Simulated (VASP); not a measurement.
# SiC (Moissanite 3C): gap against volume and shear

Aim: follow the gap and pressure of SiC (Moissanite 3C) through compression, expansion and shear. All runs use LDA. Left out of this account: at least 1 further run (self-consistent run: a reference on another mesh). The start is a cell from a database of measured crystal structures.

Calculated with VASP 6.6.1; LDA; plane waves and PAW (Si, C).

**1. Starting point**

The structure is cubic, space group F-43m (No. 216). The conventional cell has a = 4.358 Å, b = 4.358 Å, c = 4.358 Å, α = 90.00°, β = 90.00°, γ = 90.00°. Nearest to Si lie 4 C at 1.89 Å. Nearest to C lie 4 Si at 1.89 Å. Farther neighbours are not listed.

Structure file:

```xyz
2
Lattice="0.0000 2.1790 2.1790 2.1790 0.0000 2.1790 2.1790 2.1790 0.0000" Properties=species:S:1:pos:R:3 pbc="T T T"
Si    0.0000    0.0000    0.0000
C     1.0895    1.0895    1.0895
```

**2. Bands, cell as listed**

The mesh alone shows little of the dispersion and can miss band extrema, so KPOINTS_OPT adds a path through the symmetry points after the self-consistent cycle. LDA, the lowest rung, knows the local density alone.

INCAR reads:

```
SYSTEM = SiC
PREC = Accurate
ENCUT = 520
EDIFF = 1E-06
NELM = 100
ISMEAR = -1
SIGMA = 0.05
LREAL = .FALSE.
ALGO = Normal
GGA = CA
NBANDS = 16
LORBIT = 11
LWAVE = .FALSE.
LCHARG = .FALSE.
KPAR = 2
```

POSCAR reads:

```
SiC
1.0
    0.0000000000      2.1790000000      2.1790000000
    2.1790000000      0.0000000000      2.1790000000
    2.1790000000      2.1790000000      0.0000000000
Si C
1 1
Direct
    0.0000000000      0.0000000000      0.0000000000
    0.2500000000      0.2500000000      0.2500000000
```

KPOINTS reads:

```
Automatic mesh
0
Gamma
9 9 9
0 0 0
```

KPOINTS_OPT reads:

```
Line mode
16
Line-mode
Reciprocal
  0.00000000   0.00000000   0.00000000 GAMMA
  0.50000000   0.00000000   0.50000000 X

  0.50000000   0.00000000   0.50000000 X
  0.50000000   0.25000000   0.75000000 W

  0.50000000   0.25000000   0.75000000 W
  0.37500000   0.37500000   0.75000000 K

  0.37500000   0.37500000   0.75000000 K
  0.00000000   0.00000000   0.00000000 GAMMA

  0.00000000   0.00000000   0.00000000 GAMMA
  0.50000000   0.50000000   0.50000000 L

  0.50000000   0.50000000   0.50000000 L
  0.62500000   0.25000000   0.62500000 U

  0.62500000   0.25000000   0.62500000 U
  0.50000000   0.25000000   0.75000000 W

  0.50000000   0.25000000   0.75000000 W
  0.50000000   0.50000000   0.50000000 L

  0.50000000   0.50000000   0.50000000 L
  0.37500000   0.37500000   0.75000000 K

  0.62500000   0.25000000   0.62500000 U
  0.50000000   0.00000000   0.50000000 X
```

The projector-augmented-wave data sets are Si and C (LDA family, release 64).

The run is started by

```bash
$ mpirun -np 2 vasp_std
```

Output:

```text
[banner, memory and clock lines left out]
running    2 mpi-ranks, on    1 nodes
 distrk:  each k-point on    1 cores,    2 groups
 distr:  one band on    1 cores,    1 groups

 POSCAR found type information on POSCAR SiC
 POSCAR found :  2 types and       2 ions
 LDA part: xc-table for (Slater(with rela. corr.)+CA(PZ))
 , standard interpolation
 POSCAR, INCAR and KPOINTS ok, starting setup
 FFT: planning ... GRIDC
 FFT: planning ... GRID_SOFT
 FFT: planning ... GRID
 WAVECAR not read
 entering main loop
       N       E                     dE             d eps       ncg     rms          rms(c)
DAV:   1     0.104925646113E+01    0.10493E+01   -0.37781E+03  1184   0.426E+02
DAV:   2    -0.182648285493E+02   -0.19314E+02   -0.18708E+02  1528   0.943E+01
DAV:   3    -0.186713254971E+02   -0.40650E+00   -0.40606E+00  1336   0.996E+00
DAV:   4    -0.186723238551E+02   -0.99836E-03   -0.99834E-03  1528   0.655E-01
DAV:   5    -0.186723271033E+02   -0.32482E-05   -0.32482E-05  1288   0.331E-02    0.906E+00
DAV:   6    -0.167239160385E+02    0.19484E+01   -0.58963E+00  1440   0.817E+00    0.379E+00
DAV:   7    -0.166589381674E+02    0.64978E-01   -0.39811E-01  1536   0.272E+00    0.187E+00
DAV:   8    -0.166382359884E+02    0.20702E-01   -0.23523E-02  1320   0.729E-01    0.163E-01
DAV:   9    -0.166376464117E+02    0.58958E-03   -0.28975E-03  1456   0.214E-01    0.868E-02
DAV:  10    -0.166376563524E+02   -0.99407E-05   -0.12391E-04  1320   0.544E-02    0.334E-02
DAV:  11    -0.166376569074E+02   -0.55498E-06   -0.13839E-06  1504   0.581E-03
   1 F= -.16637657E+02 E0= -.16637657E+02  d E =-.123055E-07
 Start KPOINTS_OPT (optional k-point list driver)
k-point batch [1-35\160]
       N       E                     dE             ncg
DAV:   1     0.128203968003E+04   -0.90563E+04     1176
DAV:   2     0.638973323435E+03   -0.64307E+03     1472
DAV:   3     0.624309703901E+03   -0.14664E+02     1400
DAV:   4     0.624277113401E+03   -0.32591E-01     1432
DAV:   5     0.624277020316E+03   -0.93085E-04     1400
DAV:   6     0.624277019968E+03   -0.34740E-06     1304
[...]
k-point batch [141-160\160]
       N       E                     dE             ncg
DAV:   1     0.600994084484E+04   -0.67090E+04      648
DAV:   2     0.563878789831E+04   -0.37115E+03      880
DAV:   3     0.563090786348E+04   -0.78800E+01      784
DAV:   4     0.563089089250E+04   -0.16971E-01      832
DAV:   5     0.563089084296E+04   -0.49539E-04      784
DAV:   6     0.563089084275E+04   -0.21030E-06      784
```

Run time: 6.8 s. Hardware: 2 MPI ranks of Intel Xeon Platinum 8559C (Emerald Rapids), shared host; peak memory 0.25 GiB; 12 s of CPU time.

The logs omit lines about the potential files and the build; timing stands in the text.

OUTCAR, selected parts (step 2):

```text
ion  position               nearest neighbor table
   1  0.000  0.000  0.000-   2 1.89   2 1.89   2 1.89   2 1.89
   2  0.250  0.250  0.250-   1 1.89   1 1.89   1 1.89   1 1.89

  LATTYP: Found a face centered cubic cell.
 ALAT       =     4.3580000000

 Subroutine GETGRP returns: Found 24 space group operations
 (whereof 24 operations were pure point group operations)

The static configuration has the point symmetry T_d .

 Found     35 irreducible k-points:

   k-points           NKPTS =     35   k-points in BZ     NKDIM =     35   number of bands    NBANDS=     16

   dimension x,y,z NGX =    24 NGY =   24 NGZ =   24
   dimension x,y,z NGXF=    48 NGYF=   48 NGZF=   48

   ENCUT  =  520.0 eV  38.22 Ry    6.18 a.u.   5.73  5.73  5.73*2*pi/ulx,y,z

   NELECT =       8.0000    total number of electrons

 k-points in reciprocal lattice and weights: Automatic mesh
   0.00000000  0.00000000  0.00000000       0.001
   0.11111111  0.00000000  0.00000000       0.011
   0.22222222  0.00000000  0.00000000       0.011
   0.33333333  0.00000000  0.00000000       0.011
   0.44444444  0.00000000  0.00000000       0.011
   0.11111111  0.11111111  0.00000000       0.008
   0.22222222  0.11111111  0.00000000       0.033
   0.33333333  0.11111111  0.00000000       0.033
   0.44444444  0.11111111  0.00000000       0.033
[...]
-0.33333333  0.44444444  0.11111111       0.033
  -0.33333333  0.44444444  0.22222222       0.033

 average (electrostatic) potential at core
       1 -81.9335       2 -49.0304

 E-fermi :   8.7810

 k-point     1 :       0.0000    0.0000    0.0000
  band No.  band energies     occupation
      1      -7.2540      2.00000
      2       8.0619      2.00000
      3       8.0619      2.00000
      4       8.0619      2.00000
      5      14.3535      0.00000
      6      15.2535      0.00000
      7      15.2535      0.00000
      8      15.2535      0.00000
      9      22.5212      0.00000
    ...

 k-point     2 :       0.1111    0.0000    0.0000
  band No.  band energies     occupation
      1      -7.0122      2.00000
      2       6.8609      2.00000
      3       7.8986      2.00000
      4       7.8986      2.00000
      5      14.5477      0.00000
      6      15.5432      0.00000
      7      15.5432      0.00000
      8      15.6653      0.00000
      9      21.4310      0.00000
    ...

 k-point     3 :       0.2222    0.0000    0.0000
  band No.  band energies     occupation
      1      -6.2997      2.00000
      2       4.4387      2.00000
      3       7.5448      2.00000
      4       7.5448      2.00000
      5      14.1239      0.00000
      6      15.8765      0.00000
      7      15.8765      0.00000
      8      17.0236      0.00000
      9      20.9296      0.00000
    ...

  Total       -0.5195470     -0.5195470     -0.5195470      0.0000000      0.0000000     -0.0000000
  in kB      -40.2284928    -40.2284928    -40.2284928      0.0000000      0.0000000     -0.0000000
  external PRESSURE =     -40.2284928 kB  Pullay stress =       0.0000000 kB

  energy-cutoff  :      520.00
  volume of cell :       20.69
      direct lattice vectors                 reciprocal lattice vectors
     0.000000000  2.179000000  2.179000000    -0.229463056  0.229463056  0.229463056
     2.179000000  0.000000000  2.179000000     0.229463056 -0.229463056  0.229463056
     2.179000000  2.179000000  0.000000000     0.229463056  0.229463056 -0.229463056

 POSITION                                       TOTAL-FORCE (eV/Angst)
 -----------------------------------------------------------------------------------
      0.00000      0.00000      0.00000         0.000000      0.000000      0.000000
      1.08950      1.08950      1.08950        -0.000000     -0.000000     -0.000000
 -----------------------------------------------------------------------------------
    total drift:                                0.000000      0.000000      0.000000

  FREE ENERGIE OF THE ION-ELECTRON SYSTEM (eV)
  ---------------------------------------------------
  free  energy   TOTEN  =       -16.6376569074 eV

  energy  without entropy=      -16.6376568951  energy(sigma->0) =      -16.63765690

 total charge
# of ion       s       p       d       tot
------------------------------------------
    1        0.713   0.983   0.000   1.695
    2        0.828   1.710   0.000   2.538
--------------------------------------------------
tot          1.541   2.693   0.000   4.233

[... 3 further parts left out ...]
```

At this level the cell is under a tension of 4.0 GPa, so at these settings it is away from equilibrium.

Numbers from this step:

```yaml
scf_cycles: 11
electrons: 8
bands: 16
irreducible_k_points: 35
symmetry_operations: 24
free_energy_toten: -16.64 eV
fermi_energy: 8.781 eV
pressure: -4.023 GPa
metallic_judged_on_the_points_sampled: no
least_gap_on_mesh_and_path: 1.304 eV
least_direct_gap_on_mesh_and_path: 4.498 eV
valence_top_at_k: 0, 0, 0
conduction_bottom_at_k: 0.5, 0, 0.5
least_direct_gap_at_k: 0.5, 0, 0.5
```

The electronic bands at the labelled points (eV, zero at the valence-band top; v1 is the highest filled band, c1 the lowest empty one):

```
          point     v3     v2     v1    c1    c2     c3     c4
              Γ   0.00   0.00   0.00  6.29  7.19   7.19   7.19
0.53 of the way  -3.63  -2.09  -2.09  3.67  5.98  10.76  10.76
              X  -7.81  -3.19  -3.19  1.30  4.19  13.83  13.83
0.47 of the way  -7.54  -4.00  -3.98  2.82  5.68  12.03  13.32
              W  -7.03  -5.02  -4.71  5.13  9.34   9.36   9.61
0.47 of the way  -7.16  -5.38  -3.69  4.25  8.00  10.25  11.37
              K  -7.28  -5.57  -2.60  3.03  7.65  11.70  12.30
0.47 of the way  -4.76  -3.24  -0.65  6.46  7.95   8.26   9.04
              Γ   0.00   0.00   0.00  6.29  7.19   7.19   7.19
0.47 of the way  -3.88  -0.55  -0.55  6.01  7.81   7.81   9.08
              L  -8.56  -1.05  -1.05  5.39  7.13   7.13   9.92
0.53 of the way  -7.94  -3.61  -1.80  4.54  8.18   9.05  10.95
              U  -7.28  -5.57  -2.60  3.03  7.65  11.70  12.30
0.53 of the way  -7.16  -5.38  -3.69  4.25  8.00  10.25  11.37
              W  -7.03  -5.02  -4.71  5.13  9.34   9.36   9.61
0.53 of the way  -7.93  -3.48  -2.12  5.21  7.09   9.73  10.91
              L  -8.56  -1.05  -1.05  5.39  7.13   7.13   9.92
0.53 of the way  -7.94  -3.61  -1.80  4.54  8.18   9.05  10.95
              K  -7.28  -5.57  -2.60  3.03  7.65  11.70  12.30
      jump to U  -7.28  -5.57  -2.60  3.03  7.65  11.70  12.30
0.53 of the way  -7.67  -4.14  -3.06  1.97  5.05  13.25  13.44
              X  -7.81  -3.19  -3.19  1.30  4.19  13.83  13.83
```

Of the projections kept (Si, C), the largest for each band there, as a share of the weight inside these atoms' spheres; weight between the spheres isn't counted:

```
point       v3      v2       v1       c1       c2       c3       c4
    Γ   C 0.89  C 0.89   C 0.89   C 0.79  Si 0.98  Si 0.98  Si 0.98
    X  Si 0.65  C 0.58   C 0.58  Si 0.50  Si 0.89   C 0.59   C 0.59
    W  Si 0.69  C 0.61  Si 0.54   C 0.98   C 0.55  Si 0.69  Si 0.71
    K  Si 0.66  C 0.52   C 0.61  Si 0.53   C 0.54   C 0.51   C 0.65
    Γ   C 0.89  C 0.89   C 0.89   C 0.79  Si 0.98  Si 0.98  Si 0.98
    L  Si 0.61  C 0.73   C 0.73  Si 0.58  Si 0.91  Si 0.91   C 0.93
```

The electronic bands as a text plot (rows in eV, shown from -8.0 to 7.2 only):

```
    6.9 |++ +       +         +++++      +++         ++++++   +
    6.2 |+++ +               +   +++++
    5.6 |     +    +        +         ++++++          +++++
    5.0 |   +  +     ++    +                +    +++++         +
    4.3 |       +++    +                                   +    +
    3.7 |    +      +    ++                  +  +           +
    3.1 |     +         +                     ++             +
    2.4 |          +                                          +
    1.8 |      ++ +                                            +
    1.2 |        +                                              +
    0.5 |
   -0.1 |*                    *******
   -0.7 | **                 *  *  * ****
   -1.4 |  **              **  **   *    ****         *****
   -2.0 |    *            *   *            * *       * *  ***
   -2.6 |   * **        **     *              **      *      **
   -3.3 |       ***          **      *      *   *   **         **
   -3.9 |    *     *   *                           *       *   *
   -4.5 |     *     ***     **        *      *   ** *
   -5.2 |            ***   *                    ****        * *
   -5.8 |      *        *** *                 **             *
   -6.4 |                  *           *
   -7.1 |       *   *******                   ******         *
   -7.7 |        ***                    *    *      **     ** ***
         Γ       X    W  K        Γ      L     U  W     L   K|U X
```

The gap is 1.30 eV, indirect, from Γ to X.

[end of part 1 of 4]

[Lines on the potential files, build, host, timing and source positions are cut from VASP's logs without a mark.]

[Logs are printed without paths, hosts, clocks, repeated set-up lines and the standing remarks that a program may print on its own settings, such as how far it seeks lower states.]

[Hosts, paths, dates, database ids (printed as entryN), source tags and the programs' standing remarks are cut or masked in the printed files.]

[A measured line is paired with the nearest computed mode of its activity, which favours agreement.]

[In band tables of VASP the shares of atoms and orbitals are scaled to a sum of 1 inside the atoms' spheres.]
